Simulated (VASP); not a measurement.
The cell holds one Co (hcp) (1 0 -1 0) slab, with vacuum along c, ions free to move until forces fall under 0.03 eV/Å, no reconstruction beyond this cell, dipole correction on.

Consider the following.

```
CELL_PARAMETERS angstrom
      2.49227     0.00000     0.00000
      0.00000     4.02829     0.00000
      0.00000     0.00000    30.00258
ATOMIC_POSITIONS crystal
  Co 0.50000 0.50000 0.29534
  Co 0.00000 0.00000 0.27448
  Co 0.00000 0.50000 0.36762
  Co 0.50000 0.00000 0.34369
  Co 0.50000 0.50000 0.43989
  Co 0.00000 0.00000 0.41598
  Co 0.00000 0.50000 0.51212
  Co 0.50000 0.00000 0.48788
  Co 0.50000 0.50000 0.58402
  Co 0.00000 0.00000 0.56011
  Co 0.00000 0.50000 0.65631
  Co 0.50000 0.00000 0.63238
  Co 0.50000 0.50000 0.72552
  Co 0.00000 0.00000 0.70466
```
Starting moments (μB, in the order of the record's atoms Co Co Co Co Co Co Co Co Co Co Co Co Co Co): 1.8 1.8 1.8 1.8 1.8 1.8 1.8 1.8 1.8 1.8 1.8 1.8 1.8 1.8.

Method: PBE GGA, VASP's PBE PAW potentials (set 64) (plane waves; VASP). Numerical set-up: 400 eV cut-off, 11×7×1 Γ-centred mesh, first-order Methfessel-Paxton smearing of 0.10 eV, potentials Co.

Slab and bulk use different k-meshes, so the surface energy is good to a few per cent at best.

**Question.** Predict its surface energy, work function, band gap (on the k-mesh), cell moment.

**Answer.** 
```
Property                                                     Value
------------------------  ----------------------------------------
surface energy                                           2.25 J/m²
work function                                              4.69 eV
band gap (on the k-mesh)  none (metal, semimetal or under 0.01 eV)
cell moment                                               23.06 μB
```

The cell is a thin slab with vacuum, built from Co (hcp): (100) face.
